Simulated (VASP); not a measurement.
# BePd (F-43m) in VASP: notebook

Runs on BePd. Level: PBE. Tasks: relaxation of cell and atoms.

All numbers are computed with VASP 6.6.1; they aren't measurements. Logs are shortened: lines on timing, memory, paths and dates and some standing lists are left out, and cuts for length are marked.

**1. The cell of the first run**

Symmetry: F-43m, No. 216, cubic system. The conventional cell has a = 4.890 Å, b = 4.890 Å, c = 4.890 Å, α = 90.00°, β = 90.00°, γ = 90.00°. Within 2.8 Å of Be (site symmetry -43m) lie 4 Pd at 2.12 Å. Within 2.8 Å of Pd (site symmetry -43m) lie 4 Be at 2.12 Å.

**2. Relaxation of cell and atoms, PBE, target pressure 5 GPa, at which the enthalpy is minimised**

Contents of INCAR:

```
SYSTEM = BePd
  PREC = Accurate
  ENCUT = 600
  EDIFF = 1E-7
  ISMEAR = 0
  SIGMA = 0.1
  LREAL = .False.
  LASPH = .True.
  NELM = 120
  ALGO = Normal
  ISIF = 3
  LWAVE = .False.
  LCHARG = .False.
  GGA = PE
  IBRION = 2
  NSW = 60
  EDIFFG = -0.03
  PSTRESS = 50.0
  GGA_COMPAT = .False.
  NELMIN = 4
```

Contents of KPOINTS:

```
regular mesh
0
Gamma
  8 8 8
  0 0 0
```

Contents of POSCAR:

```
BePd
1.0
    0.0000000000      2.4450000000      2.4450000000
    2.4450000000      0.0000000000      2.4450000000
    2.4450000000      2.4450000000      0.0000000000
Be Pd
1 1
Direct
    0.0000000000      0.0000000000      0.0000000000
    0.2500000000      0.2500000000      0.2500000000
```

Potentials or basis: VASP PAW PBE potentials, release 64 (Be, Pd).

Run with:

```console
$ cat potpaw_PBE.64/Be/POTCAR potpaw_PBE.64/Pd/POTCAR > POTCAR
$ mpirun -np 1 vasp_std > vasp.out
```

OUTCAR:

```text
SYSTEM = BePd
   PREC = Accurate
   ENCUT = 600
   EDIFF = 1E-7
   ISMEAR = 0
   LREAL = .False.
   LASPH = .True.
   NELM = 120
   ISIF = 3
   GGA = PE
   IBRION = 2
   NSW = 60
   EDIFFG = -0.03
   PSTRESS = 50.0
   NELMIN = 4

 ion  position               nearest neighbor table
   1  0.000  0.000  0.000-   2 2.12   2 2.12   2 2.12   2 2.12
   2  0.250  0.250  0.250-   1 2.12   1 2.12   1 2.12   1 2.12

  LATTYP: Found a face centered cubic cell.
 ALAT       =     4.8900000000

  Lattice vectors:

 A1 = (   0.0000000000,   2.4450000000,   2.4450000000)
 A2 = (   2.4450000000,   0.0000000000,   2.4450000000)
 A3 = (   2.4450000000,   2.4450000000,   0.0000000000)

Analysis of symmetry for initial positions (statically):
=====================================================================
 Subroutine PRICEL returns:
 Original cell was already a primitive cell.

 Routine SETGRP: Setting up the symmetry group for a
 face centered cubic supercell.

 Subroutine GETGRP returns: Found 24 space group operations
 (whereof 24 operations were pure point group operations)
 out of a pool of 48 trial point group operations.

The static configuration has the point symmetry T_d .

Analysis of symmetry for dynamics (positions and initial velocities):
=====================================================================
 Subroutine PRICEL returns:
 Original cell was already a primitive cell.

 Routine SETGRP: Setting up the symmetry group for a
 face centered cubic supercell.

 Subroutine GETGRP returns: Found 24 space group operations
 (whereof 24 operations were pure point group operations)
 out of a pool of 48 trial point group operations.

The dynamic configuration has the point symmetry T_d .

 Subroutine INISYM returns: Found 24 space group operations
 (whereof 24 operations are pure point group operations),
 and found     1 'primitive' translations

----------------------------------------------------------------------------------------

                                     Primitive cell

  volume of cell :      29.2325

  direct lattice vectors                    reciprocal lattice vectors
     0.000000000  2.445000000  2.445000000    -0.204498978  0.204498978  0.204498978
     2.445000000  0.000000000  2.445000000     0.204498978 -0.204498978  0.204498978
     2.445000000  2.445000000  0.000000000     0.204498978  0.204498978 -0.204498978

  length of vectors
     3.457752160  3.457752160  3.457752160     0.354202619  0.354202619  0.354202619

  position of ions in fractional coordinates (direct lattice)
     0.000000000  0.000000000  0.000000000
     0.250000000  0.250000000  0.250000000

  ion indices of the primitive-cell ions
   primitive index   ion index
                 1           1
                 2           2

----------------------------------------------------------------------------------------

 KPOINTS: regular mesh

Automatic generation of k-mesh.
 Grid dimensions read from file:
 generate k-points for:    8    8    8

 Generating k-lattice:

  Cartesian coordinates                     Fractional coordinates (reciprocal lattice)
    -0.025562372  0.025562372  0.025562372     0.125000000  0.000000000  0.000000000
     0.025562372 -0.025562372  0.025562372     0.000000000  0.125000000  0.000000000
     0.025562372  0.025562372 -0.025562372     0.000000000  0.000000000  0.125000000

  Length of vectors
     0.044275327  0.044275327  0.044275327

  Shift w.r.t. Gamma in fractional coordinates (k-lattice)
     0.000000000  0.000000000  0.000000000

 Subroutine IBZKPT returns following result:
 ===========================================

 Found     29 irreducible k-points:

 Following reciprocal coordinates:
            Coordinates               Weight
  0.000000  0.000000  0.000000      1.000000
  0.125000  0.000000  0.000000      8.000000
  0.250000  0.000000  0.000000      8.000000
  0.375000  0.000000  0.000000      8.000000
  0.500000  0.000000  0.000000      4.000000
  0.125000  0.125000  0.000000      6.000000
[... 16 lines left out ...]
  0.500000  0.250000  0.125000     48.000000
 -0.375000  0.250000  0.125000     24.000000
 [... further k-points ...]
   k-points           NKPTS =     29   k-points in BZ     NKDIM =     29   number of bands    NBANDS=     10
   number of dos      NEDOS =    301   number of ions     NIONS =      2
   total plane-waves  NPLWV =  21952
   dimension x,y,z NGX =    28 NGY =   28 NGZ =   28
   dimension x,y,z NGXF=    56 NGYF=   56 NGZF=   56
   ions per type =               1   1
   NGX,Y,Z   is equivalent  to a cutoff of  13.46, 13.46, 13.46 a.u.
   NGXF,Y,Z  is equivalent  to a cutoff of  26.92, 26.92, 26.92 a.u.
 SYSTEM =  BePd
   PREC   = accura    normal or accurate (medium, high low for compatibility)
   ISTART =      0    job   : 0-new  1-cont  2-samecut
   ICHARG =      2    charge: 1-file 2-atom 10-const
   ISPIN  =      1    spin polarized calculation?
   LNONCOLLINEAR =      F non collinear calculations
   LSORBIT =      F    spin-orbit coupling
   LASPH  =      T    aspherical Exc in radial PAW
   ENCUT  =  600.0 eV  44.10 Ry    6.64 a.u.   6.91  6.91  6.91*2*pi/ulx,y,z
   NELM   =    120;   NELMIN=  4; NELMDL= -5     # of ELM steps
   EDIFF  = 0.1E-06   stopping-criterion for ELM
   LREAL  =      F    real-space projection
   EDIFFG = -.3E-01   stopping-criterion for IOM
   NSW    =     60    number of steps for IOM
   IBRION =      2    ionic relax: 0-MD 1-quasi-New 2-CG
   NFREE  =      1    steps in history (QN), initial steepest desc. (CG)
   ISIF   =      3    stress and relaxation
   ISYM   =      2    0-nonsym 1-usesym 2-fastsym
   POTIM  = 0.5000    time-step for ionic-motion
   TEBEG  =    0.0;   TEEND  =   0.0 temperature during run
   PSTRESS=   50.0 pullay stress
   NELECT =      12.0000    total number of electrons
   NUPDOWN=      -1.0000    fix difference up-down
   EMIN   =  10.00;   EMAX   =-10.00  energy-range for DOS
   EFERMI =   0.00;   METHOD = LEGACY
   ISMEAR =     0;   SIGMA  =   0.10  broadening in eV -4-tet -1-fermi 0-gaus
   EFERMI_NEDOS =   21; number of points for ismear=-14 and -15
   IALGO  =     38    algorithm
   IMIX   =      4    mixing-type and parameters
     AMIX     =   0.40;   BMIX     =  1.00
     AMIX_MAG =   1.60;   BMIX_MAG =  1.00
  volume/ion in A,a.u.               =      14.62        98.64
  Fermi-wavevector in a.u.,A,eV,Ry     =   1.216689  2.299210 20.141154  1.480333
  Thomas-Fermi vector in A             =   2.352035
   LORBIT       =      0    0 simple, 1 ext, 2 COOP (PROOUT), +10 PAW based schemes
   GGA     = PE    functional components
   LHFCALC =     F    Hartree Fock is set to
   AEXX    =    0.0000 exact exchange contribution
   IVDW    =     0    specifies the selected vdW correction
   LEPSILON=     F    determine dielectric tensor
   LRPA    =     F    only Hartree local field effects (RPA)
 conjugate gradient relaxation of ions
 non-spin polarized calculation
 Gauss-broadening in eV      SIGMA  =   0.10
  energy-cutoff  :      600.00
  volume of cell :       29.23
 maximum number of plane-waves:       992
   NGX = 13   NGY = 13   NGZ = 13

--------------------------------------- Ionic step        1  -------------------------------------------

 number of electron      12.0000002 magnetization

 Free energy of the ion-electron system (eV)
  ---------------------------------------------------
  ext. energy  EPLUGINS =         0.00000000
  ---------------------------------------------------
  free energy    TOTEN  =        -8.38516362 eV

  energy without entropy =       -8.38091458  energy(sigma->0) =       -8.38303910

------------------------ aborting loop because EDIFF is reached ----------------------------------------

  FORCE on cell =-STRESS in cart. coord.  units (eV):
  Direction    XX          YY          ZZ          XY          YZ          ZX
  --------------------------------------------------------------------------------------
  -------------------------------------------------------------------------------------
  Total        1.0946944      1.0946944      1.0946944      0.0000000     -0.0000000      0.0000000
  in kB       59.9980181     59.9980181     59.9980181      0.0000000     -0.0000000      0.0000000
  external PRESSURE =       9.9980181 kB  Pullay stress =      50.0000000 kB

 VOLUME and BASIS-vectors are now :
 -----------------------------------------------------------------------------
  energy-cutoff  :      600.00
  volume of cell :       29.23
      direct lattice vectors                 reciprocal lattice vectors
     0.000000000  2.445000000  2.445000000    -0.204498978  0.204498978  0.204498978
     2.445000000  0.000000000  2.445000000     0.204498978 -0.204498978  0.204498978
     2.445000000  2.445000000  0.000000000     0.204498978  0.204498978 -0.204498978
[... 46 lines left out ...]
  FREE ENERGIE OF THE ION-ELECTRON SYSTEM (eV)
  ---------------------------------------------------
  free  energy   TOTEN  =        -8.3979659126 eV

  energy  without entropy=       -8.3937339709  energy(sigma->0) =       -8.39584994

  enthalpy is  TOTEN    =        -7.4735948052 eV   P V=        0.9243711074

--------------------------------------- Ionic step        3  -------------------------------------------

 number of electron      12.0000002 magnetization

 Free energy of the ion-electron system (eV)
  ---------------------------------------------------
  ext. energy  EPLUGINS =         0.00000000
  ---------------------------------------------------
  free energy    TOTEN  =        -8.39457006 eV

  energy without entropy =       -8.39033485  energy(sigma->0) =       -8.39245246

 E-fermi :   5.8842     XC(G=0): -10.7228

 val. band max:        5.6266598408   @ k =   0.5000   0.0000   0.0000
 cond. band min:       5.8962178524   @ k =  -0.3750   0.2500   0.1250
 fundamental gap:      0.2695580116
 Fermi energy:         5.8842293411

 k-point     1 :       0.0000    0.0000    0.0000
  band No.  band energies     occupation
      1      -1.2920      2.00000
      2       1.7223      2.00000
      3       1.7223      2.00000
      4       1.7223      2.00000
      5       3.1569      2.00000
      6       3.1569      2.00000
      7      15.3329      0.00000
      8      15.3329      0.00000
      9      15.3329      0.00000
     10      18.0652      0.00000

 k-point     2 :       0.1250    0.0000    0.0000
  band No.  band energies     occupation
      1      -1.0058      2.00000
      2       1.7100      2.00000
      3       1.8079      2.00000
      4       1.8079      2.00000
      5       3.1323      2.00000
      6       3.1323      2.00000
      7      13.5866      0.00000
      8      14.8375      0.00000
      9      14.8375      0.00000
     10      18.0023      0.00000
[... 274 lines left out ...]
 k-point    24 :      -0.3750    0.2500    0.1250
  band No.  band energies     occupation
      1       1.1666      2.00000
      2       1.8220      2.00000
      3       2.2572      2.00000
      4       2.6573      2.00000
      5       3.3347      2.00000
      6       4.9778      2.00000
      7       5.8962      0.86537
      8      10.3363      0.00000
      9      11.0741      0.00000
     10      16.5446      0.00000

 [... further k-points ...]

------------------------ aborting loop because EDIFF is reached ----------------------------------------

  FORCE on cell =-STRESS in cart. coord.  units (eV):
  Direction    XX          YY          ZZ          XY          YZ          ZX
  --------------------------------------------------------------------------------------
  -------------------------------------------------------------------------------------
  Total        0.9226601      0.9226601      0.9226601      0.0000000     -0.0000000      0.0000000
  in kB       50.0990298     50.0990298     50.0990298      0.0000000     -0.0000000      0.0000000
  external PRESSURE =       0.0990298 kB  Pullay stress =      50.0000000 kB

 VOLUME and BASIS-vectors are now :
 -----------------------------------------------------------------------------
  energy-cutoff  :      600.00
  volume of cell :       29.51
      direct lattice vectors                 reciprocal lattice vectors
     0.000000000  2.452624128  2.452624128    -0.203863280  0.203863280  0.203863280
     2.452624128 -0.000000000  2.452624128     0.203863280 -0.203863280  0.203863280
     2.452624128  2.452624128  0.000000000     0.203863280  0.203863280 -0.203863280

 POSITION                                       TOTAL-FORCE (eV/Angst)
 -----------------------------------------------------------------------------------
      0.00000      0.00000      0.00000         0.000000      0.000000     -0.000000
      1.22631      1.22631      1.22631        -0.000000     -0.000000      0.000000
 -----------------------------------------------------------------------------------
    total drift:                               -0.000000     -0.000000     -0.000000

  FREE ENERGIE OF THE ION-ELECTRON SYSTEM (eV)
  ---------------------------------------------------
  free  energy   TOTEN  =        -8.3945700599 eV

  energy  without entropy=       -8.3903348520  energy(sigma->0) =       -8.39245246

  enthalpy is  TOTEN    =        -7.4737338113 eV   P V=        0.9208362486

 reached required accuracy - stopping structural energy minimisation
```

Wall time 20 s (1 thread of AMD EPYC 7R13 (Zen 3), shared host); peak memory 0.14 GiB.

Results:

```yaml
Free_energy: -8.3946 eV
Relaxed_volume: 14.75 Å³/atom
Relaxed_cell: a = 3.469 Å, b = 3.469 Å, c = 3.469 Å, α = 60.00°, β = 60.00°, γ = 60.00°
Space_group_after_relaxing_to_0.1_Å: F-43m (No. 216)
Energy_change_on_relaxing_the_run_minimises_the_enthalpy: -4.7 meV/atom
Ionic_steps: 3
Pressure_after_relaxing: 5.0 GPa
Band_gap_on_the_k_mesh: zero (bands 6 and 7 overlap by 0.59 eV)
```

Step by step:
| step | energy change (eV) | largest force (eV/Å) | pressure (GPa) | volume (Å³) |
| --- | --- | --- | --- | --- |
| 1 | 0.0000 | 0.0000 | 6.00 | 29.23 |
| 2 | -0.0128 | 0.0000 | 4.61 | 29.62 |
| 3 | -0.0094 | 0.0000 | 5.01 | 29.51 |

Final structure:
```
Be Pd
1.0
     0.00000    2.45262    2.45262
     2.45262    0.00000    2.45262
     2.45262    2.45262    0.00000
Be Pd
1 1
Direct
  0.00000 0.00000 0.00000
  0.25000 0.25000 0.25000
```

Levels at points of the mesh, in eV from the Fermi level:
```tsv
k point	band 3	band 4	band 5	band 6	band 7	band 8	band 9	band 10
(0.00, 0.00, 0.00)	-4.16	-4.16	-2.73	-2.73	9.45	9.45	9.45	12.18
(0.50, 0.00, 0.00)	-3.87	-2.43	-2.42	-2.42	-0.26	6.69	6.69	10.82
(0.50, 0.50, 0.00)	-2.64	-2.64	-2.25	-0.53	0.94	3.03	3.03	10.03
```

Caveat: the cell is relaxed towards a set pressure, so the run minimises the enthalpy, not the energy.

**3. Relaxation of cell and atoms, PBE, target pressure 10 GPa, at which the enthalpy is minimised**

Contents of INCAR:

```
SYSTEM = BePd
ALGO = Normal
EDIFF = 1E-7
EDIFFG = -0.03
ENCUT = 600
GGA = PE
GGA_COMPAT = .False.
IBRION = 2
ISIF = 3
ISMEAR = 0
LASPH = .True.
LCHARG = .False.
LREAL = .False.
LWAVE = .False.
NELM = 120
NELMIN = 4
NSW = 60
PREC = Accurate
PSTRESS = 100.0
SIGMA = 0.1
```

Contents of KPOINTS:

```
k-points
0
Gamma
  8 8 8
  0 0 0
```

POSCAR is that of step 2.

Potentials or basis: VASP PAW PBE potentials, release 64 (Be, Pd).

Run with:

```console
$ cat potpaw_PBE.64/Be/POTCAR potpaw_PBE.64/Pd/POTCAR > POTCAR
$ mpirun -np 1 vasp_std > vasp.out
```

It took 19 s on 1 thread of AMD EPYC 7R13 (Zen 3), shared host; peak memory 0.14 GiB.

The run converged. Its results:

```yaml
Free_energy: -8.3359 eV
Relaxed_volume: 14.12 Å³/atom
Relaxed_cell: a = 3.418 Å, b = 3.418 Å, c = 3.418 Å, α = 60.00°, β = 60.00°, γ = 60.00°
Space_group_after_relaxing_to_0.1_Å: F-43m (No. 216)
Energy_change_on_relaxing_the_run_minimises_the_enthalpy: +24.6 meV/atom
Ionic_steps: 3
Pressure_after_relaxing: 10.0 GPa
Band_gap_on_the_k_mesh: zero (bands 6 and 7 overlap by 0.59 eV)
```

The path:
```csv
step,energy change (eV),largest force (eV/Å),pressure (GPa),volume (Å³)
1,0.0000,0.0000,6.00,29.23
2,0.0858,0.0000,12.41,27.72
3,0.0493,0.0000,10.01,28.24
```

Final structure:
```yaml
crystal:
  lattice:
    - [0.00000, 2.41697, 2.41697]
    - [2.41697, 0.00000, 2.41697]
    - [2.41697, 2.41697, 0.00000]
  atoms:
    - { symbol: Be, position: [0.00000, 0.00000, 0.00000] }
    - { symbol: Pd, position: [0.25000, 0.25000, 0.25000] }
```

Levels at points of the mesh, in eV from the Fermi level:
```
           k point  band 4  band 5  band 6  band 7  band 8  band 9
(0.00, 0.00, 0.00)   -4.40   -2.88   -2.88    9.72    9.72    9.72
(0.50, 0.00, 0.00)   -2.60   -2.54   -2.54   -0.24    6.86    6.86
(0.50, 0.50, 0.00)   -2.77   -2.36   -0.60    1.00    3.03    3.03
```

Caveat: the cell is relaxed towards a set pressure, so the run minimises the enthalpy, not the energy.

(Part 1 of 2 ends here.)

The gap in the log of VASP goes by the Fermi energy; the results here count the filled bands.